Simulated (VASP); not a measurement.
Method: PBEsol GGA, VASP's PBE PAW potentials (set 64) (plane waves; VASP 6.6.1).

A VASP calculation is set up with these files.

KPOINTS:
```
Automatic mesh
0
Gamma
5 5 5
0 0 0
```

INCAR:
```
! general
SYSTEM   =  SnS
PREC     =  Accurate
ENCUT    =  400
LREAL    =  F
LASPH    =  T   ! aspherical one-centre terms

! electronic loop
EDIFF    =  1E-6
NELM     =  100   ! most electronic steps
ALGO     =  Normal   ! blocked Davidson
LMAXMIX  =  4   ! l cut-off of mixed one-centre charges

! smearing
ISMEAR   =  0   ! Gaussian
SIGMA    =  0.05

! functional
GGA      =  PS

! ions
IBRION   =  2
NSW      =  60   ! most ionic steps
ISIF     =  3   ! ions, shape and volume
EDIFFG   =  -0.02   ! ionic stop

! output
LWAVE    =  F
LCHARG   =  F
```

POSCAR:
```
SnS
1.0
  2.0204324213  -5.6950937169   0.0000000000
  2.0204324213   5.6950937169   0.0000000000
  0.0000000000   0.0000000000   4.0250175909
Sn S
2 2
Cart
  2.0204324213  -4.2912130906   3.0187631932
  2.0204324213   4.2912130906   1.0062543977
  2.0204324213  -1.7037222783   3.0187631932
  2.0204324213   1.7037222783   1.0062543977
```

POTCAR, in this order: Sn_d S (PBE.64 set). Program: vasp_std.

The resulting files:

File OSZICAR:
```
       N       E                     dE             d eps       ncg     rms          rms(c)
DAV:   1     0.328925244338E+03    0.32893E+03   -0.17669E+04  1312   0.194E+03
DAV:   2     0.212077559785E+02   -0.30772E+03   -0.30423E+03  1360   0.471E+02
DAV:   3    -0.183420453475E+02   -0.39550E+02   -0.39165E+02  1680   0.158E+02
DAV:   4    -0.196619148336E+02   -0.13199E+01   -0.13193E+01  1448   0.328E+01
DAV:   5    -0.197064790368E+02   -0.44564E-01   -0.44559E-01  1832   0.583E+00    0.800E+00
DAV:   6    -0.191665636655E+02    0.53992E+00   -0.17562E+00  1672   0.826E+00    0.541E+00
DAV:   7    -0.191564025069E+02    0.10161E-01   -0.33243E-01  1800   0.302E+00    0.213E+00
DAV:   8    -0.191526785966E+02    0.37239E-02   -0.39051E-02  1600   0.146E+00    0.301E-01
DAV:   9    -0.191523473824E+02    0.33121E-03   -0.50876E-03  1704   0.497E-01    0.101E-01
DAV:  10    -0.191523845693E+02   -0.37187E-04   -0.39579E-04  1528   0.130E-01    0.602E-02
DAV:  11    -0.191523973646E+02   -0.12795E-04   -0.90235E-05  2000   0.708E-02    0.158E-02
DAV:  12    -0.191523976412E+02   -0.27661E-06   -0.61037E-06  1320   0.165E-02
   1 F= -.19152398E+02 E0= -.19152398E+02  d E =-.191524E+02
       N       E                     dE             d eps       ncg     rms          rms(c)
DAV:   1    -0.191545802570E+02   -0.21829E-02   -0.64284E-02  1440   0.217E+00    0.221E-01
DAV:   2    -0.191534100552E+02    0.11702E-02   -0.33923E-03  1664   0.717E-01    0.123E-01
DAV:   3    -0.191528383661E+02    0.57169E-03   -0.15065E-03  1792   0.495E-01    0.360E-02
DAV:   4    -0.191528415166E+02   -0.31504E-05   -0.24915E-04  1528   0.151E-01    0.159E-02
DAV:   5    -0.191528398319E+02    0.16846E-05   -0.13476E-05  1880   0.362E-02    0.609E-03
DAV:   6    -0.191528401023E+02   -0.27036E-06   -0.16762E-06  1016   0.126E-02
   2 F= -.19152840E+02 E0= -.19152840E+02  d E =-.442461E-03
       N       E                     dE             d eps       ncg     rms          rms(c)
DAV:   1    -0.191568902897E+02   -0.40505E-02   -0.14077E-01  1416   0.321E+00    0.327E-01
DAV:   2    -0.191543474835E+02    0.25428E-02   -0.75296E-03  1664   0.104E+00    0.183E-01
DAV:   3    -0.191530904738E+02    0.12570E-02   -0.32564E-03  1760   0.746E-01    0.522E-02
DAV:   4    -0.191530979495E+02   -0.74757E-05   -0.57146E-04  1504   0.231E-01    0.238E-02
DAV:   5    -0.191530936768E+02    0.42727E-05   -0.32019E-05  1832   0.562E-02    0.944E-03
DAV:   6    -0.191530940901E+02   -0.41337E-06   -0.40952E-06  1344   0.182E-02
   3 F= -.19153094E+02 E0= -.19153094E+02  d E =-.696449E-03
       N       E                     dE             d eps       ncg     rms          rms(c)
DAV:   1    -0.191533573840E+02   -0.26371E-03   -0.28687E-02  1304   0.104E+00    0.785E-02
DAV:   2    -0.191534209924E+02   -0.63608E-04   -0.16982E-03  1976   0.402E-01    0.404E-02
DAV:   3    -0.191533823900E+02    0.38602E-04   -0.56617E-05  1880   0.748E-02    0.231E-02
DAV:   4    -0.191533699182E+02    0.12472E-04   -0.21920E-05  2048   0.496E-02    0.548E-03
DAV:   5    -0.191533701018E+02   -0.18358E-06   -0.57911E-06  1424   0.197E-02
   4 F= -.19153370E+02 E0= -.19153370E+02  d E =-.276012E-03
       N       E                     dE             d eps       ncg     rms          rms(c)
DAV:   1    -0.191535940853E+02   -0.22417E-03   -0.25754E-01  1296   0.311E+00    0.236E-01
DAV:   2    -0.191541812696E+02   -0.58718E-03   -0.15325E-02  1960   0.121E+00    0.121E-01
DAV:   3    -0.191538399743E+02    0.34130E-03   -0.53496E-04  1880   0.237E-01    0.697E-02
DAV:   4    -0.191537261048E+02    0.11387E-03   -0.20186E-04  2008   0.160E-01    0.164E-02
DAV:   5    -0.191537274090E+02   -0.13043E-05   -0.54937E-05  1640   0.611E-02    0.106E-02
DAV:   6    -0.191537275091E+02   -0.10009E-06   -0.29353E-06  1360   0.173E-02
   5 F= -.19153728E+02 E0= -.19153728E+02  d E =-.633419E-03
       N       E                     dE             d eps       ncg     rms          rms(c)
DAV:   1    -0.191549082199E+02   -0.11808E-02   -0.32867E-02  1536   0.230E+00    0.187E-01
DAV:   2    -0.191540651585E+02    0.84306E-03   -0.21354E-03  1776   0.589E-01    0.861E-02
DAV:   3    -0.191538666232E+02    0.19854E-03   -0.62765E-04  1672   0.332E-01    0.209E-02
DAV:   4    -0.191538615578E+02    0.50654E-05   -0.33694E-05  1640   0.444E-02    0.875E-03
DAV:   5    -0.191538609504E+02    0.60738E-06   -0.25374E-06  1168   0.150E-02
   6 F= -.19153861E+02 E0= -.19153861E+02  d E =-.133441E-03
```

OUTCAR:
```
------------------------ aborting loop because EDIFF is reached ----------------------------------------
  FORCE on cell =-STRESS in cart. coord.  units (eV):
  Direction    XX          YY          ZZ          XY          YZ          ZX
  --------------------------------------------------------------------------------------
  Total        0.0243433      0.0088916     -0.0329077      0.0000000      0.0000000      0.0000000
  in kB        0.4232939      0.1546120     -0.5722150      0.0000000      0.0000000      0.0000000
  external PRESSURE =       0.0018970 kB  Pullay stress =       0.0000000 kB
  volume of cell :       92.14
      direct lattice vectors                 reciprocal lattice vectors
     2.017727882 -5.651118863 -0.000000000     0.247803485 -0.088478054  0.000000000
     2.017727882  5.651118863  0.000000000     0.247803485  0.088478054 -0.000000000
     0.000000000  0.000000000  4.040374253     0.000000000 -0.000000000  0.247501825
  FREE ENERGIE OF THE ION-ELECTRON SYSTEM (eV)
  ---------------------------------------------------
  free  energy   TOTEN  =       -19.1538609504 eV

  energy  without entropy=      -19.1538609504  energy(sigma->0) =      -19.15386095

 reached required accuracy - stopping structural energy minimisation
```
(Selected blocks of OUTCAR.)

File CONTCAR:
```
SnS
   1.00000000000000
     2.0177278817633564   -5.6511188627171780   -0.0000000000000000
     2.0177278817633564    5.6511188627171780    0.0000000000000000
     0.0000000000000000    0.0000000000000000    4.0403742526041340
  Sn              S
     2     2
Direct
     0.8772937130351379    0.1227062869648620    0.7500000000000000
     0.1227062869648620    0.8772937130351379    0.2500000000000000
     0.6482630763560072    0.3517369236439929    0.7500000000000000
     0.3517369236439929    0.6482630763560072    0.2500000000000000
```

The structure comes from a computed database's SnS entry (Cmcm); how it stands against other phases isn't given here. This run relaxes it. Symmetry was kept, so distortions that lower it aren't found. The start is the result of an earlier pass.
